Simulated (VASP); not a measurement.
# A VASP 6.6.1 single-point calculation on KH

INCAR

```
LASPH = .TRUE.
GGA = 91
NSW = 0
PREC = Accurate
ISIF = 2
ENCUT = 520
LREAL = .FALSE.
LCHARG = .FALSE.
IBRION = -1
ISMEAR = -5
SIGMA = 0.1
EDIFF = 1E-7
NBANDS = 18
NELM = 69
LWAVE = .FALSE.
```

KPOINTS

```
KPOINTS created by Atomic Simulation Environment
0
Gamma
6 6 4
0 0 0
```

POSCAR

```
K  H
 1.0000000000000000
     4.7372069432983244    0.0000000000287986    0.0000000000000000
    -2.3686034716741027    4.1025415558659786   -0.0000000000000000
    -0.0000000000000000   -0.0000000000000000    5.6235538971238617
 K   H
   2   2
Cartesian
 -0.0000000000166268  2.7350277039202520 -0.3514862707308585
  2.3686034716408488  1.3675138519745254  2.4602906778310722
 -0.0000000000166268  2.7350277039202520  2.4603189821523066
  2.3686034716408488  1.3675138519745254  5.2720959307142365
```

The recommended PBE PAW datasets give the neutral cell 20 valence electrons.

Command

```
mpirun -np 1 vasp_std
```

OSZICAR

```
N       E                     dE             d eps       ncg     rms          rms(c)
DAV:   1     0.121952193643E+03    0.12195E+03   -0.88497E+03   756   0.932E+02
DAV:   2    -0.157072829181E+01   -0.12352E+03   -0.12091E+03   814   0.278E+02
DAV:   3    -0.110014659717E+02   -0.94307E+01   -0.93960E+01  1416   0.561E+01
DAV:   4    -0.112263467923E+02   -0.22488E+00   -0.22479E+00  1026   0.833E+00
DAV:   5    -0.112345004524E+02   -0.81537E-02   -0.81532E-02  1158   0.976E-01    0.639E+00
DAV:   6    -0.992637678713E+01    0.13081E+01   -0.14973E+00   812   0.331E+00    0.419E+00
DAV:   7    -0.961801147997E+01    0.30837E+00   -0.15635E+00   826   0.315E+00    0.222E+00
DAV:   8    -0.966879957288E+01   -0.50788E-01   -0.14309E-01   902   0.160E+00    0.490E-01
DAV:   9    -0.966778815827E+01    0.10114E-02   -0.12621E-02   978   0.369E-01    0.241E-01
DAV:  10    -0.967484280355E+01   -0.70546E-02   -0.94370E-03   790   0.318E-01    0.670E-02
DAV:  11    -0.967565403624E+01   -0.81123E-03   -0.14170E-03   852   0.117E-01    0.267E-02
DAV:  12    -0.967579067385E+01   -0.13664E-03   -0.37367E-04   804   0.634E-02    0.184E-02
DAV:  13    -0.967578458878E+01    0.60851E-05   -0.69262E-05   902   0.231E-02    0.441E-03
DAV:  14    -0.967578606067E+01   -0.14719E-05   -0.24602E-06   968   0.726E-03    0.407E-03
DAV:  15    -0.967578593162E+01    0.12905E-06   -0.62676E-07   756   0.302E-03    0.227E-04
DAV:  16    -0.967578594578E+01   -0.14168E-07   -0.65540E-08   690   0.929E-04
   1 F= -.96757859E+01 E0= -.96757859E+01  d E =0.000000E+00
```

Standard output (part)

```
POSCAR found type information on POSCAR K H
 POSCAR found :  2 types and       4 ions
 LDA part: xc-table for (Slater(with rela. corr.)+CA(PZ))
 , standard interpolation
 POSCAR, INCAR and KPOINTS ok, starting setup
 WAVECAR not read
 entering main loop
```

From OUTCAR

```
k-points           NKPTS =     21   k-points in BZ     NKDIM =     21   number of bands    NBANDS=     18

   NELECT =      20.0000    total number of electrons

   dimension x,y,z NGX =    36 NGY =   36 NGZ =   42
   dimension x,y,z NGXF=    72 NGYF=   72 NGZF=   84

  energy-cutoff  :      520.00
  volume of cell :      109.29
      direct lattice vectors                 reciprocal lattice vectors
     4.737206943  0.000000000  0.000000000     0.211094852  0.121875670  0.000000000
    -2.368603472  4.102541556  0.000000000    -0.000000000  0.243751340  0.000000000
     0.000000000  0.000000000  5.623553897     0.000000000  0.000000000  0.177823494

 k-points in reciprocal lattice and weights: KPOINTS created by Atomic Simulation Env
   0.00000000  0.00000000  0.00000000       0.007
   0.16666667  0.00000000  0.00000000       0.042
   0.33333333 -0.00000000  0.00000000       0.042
   0.50000000  0.00000000  0.00000000       0.021
   0.16666667  0.16666667  0.00000000       0.042
   0.33333333  0.16666667  0.00000000       0.083
   0.33333333  0.33333333  0.00000000       0.014
   0.00000000  0.00000000  0.25000000       0.014
   ...

 E-fermi :  -1.9276

 k-point     1 :       0.0000    0.0000    0.0000
  band No.  band energies     occupation
      1     -31.0382      2.00000
      2     -30.9962      2.00000
      3     -14.7083      2.00000
      4     -14.6092      2.00000
      5     -14.6092      2.00000
      6     -14.5164      2.00000
      7     -14.5164      2.00000
      8     -14.4385      2.00000
      9      -3.6274      2.00000
     10      -2.2234      2.00000
     11       3.6822      0.00000
     12       3.8664      0.00000
     13       4.3971      0.00000
     14       4.3971      0.00000
     15       5.0839      0.00000
     16       5.0839      0.00000
     17       5.5958      0.00000
     18       5.5958      0.00000

 k-point     2 :       0.1667    0.0000    0.0000
  band No.  band energies     occupation
      1     -31.0350      2.00000
      2     -30.9980      2.00000
      3     -14.6912      2.00000
      4     -14.6220      2.00000
      5     -14.6184      2.00000
      6     -14.5349      2.00000
      7     -14.5135      2.00000
      8     -14.4534      2.00000
      9      -3.4306      2.00000
     10      -2.1737      2.00000
     11       2.7298      0.00000
     12       3.6560      0.00000
     13       4.5833      0.00000
     14       4.6009      0.00000
     15       5.2864      0.00000
     16       5.3218      0.00000
     17       5.3392      0.00000
     18       5.8203      0.00000

 k-point     3 :       0.3333   -0.0000    0.0000
  band No.  band energies     occupation
      1     -31.0273      2.00000
      2     -31.0031      2.00000
      3     -14.6489      2.00000
      4     -14.6477      2.00000
      5     -14.6352      2.00000
      6     -14.5699      2.00000
      7     -14.5094      2.00000
      8     -14.4924      2.00000
      9      -2.9608      2.00000
     10      -2.1300      2.00000
     11       1.8440      0.00000
     12       3.6022      0.00000
     13       4.3522      0.00000
     14       4.8691      0.00000
     15       4.9409      0.00000
     16       5.0521      0.00000
     17       6.0380      0.00000
     18       6.6007      0.00000

 ...

  Total        0.0198648      0.0198648      0.0690833     -0.0000000      0.0000000      0.0000000
  in kB        0.2912112      0.2912112      1.0127381     -0.0000000      0.0000000      0.0000000
  external PRESSURE =       0.5317202 kB  Pullay stress =       0.0000000 kB

 POSITION                                       TOTAL-FORCE (eV/Angst)
 -----------------------------------------------------------------------------------
     -0.00000      2.73503      5.27207         0.000000      0.000000      0.000034
      2.36860      1.36751      2.46029        -0.000000     -0.000000      0.000034
     -0.00000      2.73503      2.46032        -0.000000      0.000000     -0.000034
      2.36860      1.36751      5.27210         0.000000      0.000000     -0.000034
 -----------------------------------------------------------------------------------
    total drift:                               -0.000000     -0.000000      0.000042

  FREE ENERGIE OF THE ION-ELECTRON SYSTEM (eV)
  ---------------------------------------------------
  free  energy   TOTEN  =        -9.6757859458 eV

  energy  without entropy=       -9.6757859458  energy(sigma->0) =       -9.67578595
```

It converged. Results: gap between bands v and c on the k mesh 3.55 eV; least direct gap on the k mesh 3.65 eV; pressure 0.1 GPa. Band v is the last that the valence electrons fill when counted band by band, and c is the next.

On sound settings PBE gives a gap of 3.49 eV on its mesh and a pressure of 0.1 GPa for the intended cell.

The run took about 32 s on one core of a shared host (Intel Xeon Platinum 8488C) and held 0.22 GiB at most.
